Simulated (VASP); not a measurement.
ZnF₂ (rutile) relaxed at rising pressure, in one space group throughout; other phases were not tried. The pressures are those reached. Computed with PBE GGA, VASP's PBE PAW potentials (set 64) (plane waves; VASP).

| P (GPa) | V (Å³/atom) | k-mesh |
|---|---|---|
| 0.04 | 12.217 | 5×5×7 |
| 4.86 | 11.688 | 5×5×7 |
| 10.03 | 11.253 | 5×5×7 |
| 20.06 | 10.592 | 5×5×7 |
| 29.95 | 10.090 | 5×5×7 |

Problem. Fit an equation of state and predict the volume at 45.10 GPa.

Solution. Least squares on the third-order Birch-Murnaghan form, P = (3B0/2)(y⁷ − y⁵)[1 + (3/4)(B′ − 4)(y² − 1)] with y = (V0/V)^(1/3), gives V0 = 12.216 Å³/atom, B0 = 101 GPa and B′ = 4.5, and so 9.507 Å³/atom. The run gave 9.502 Å³/atom, -0.0 % from the fit.

Pressures at which the relaxation failed are left out.

The compound is ZnF2 in the rutile structure.
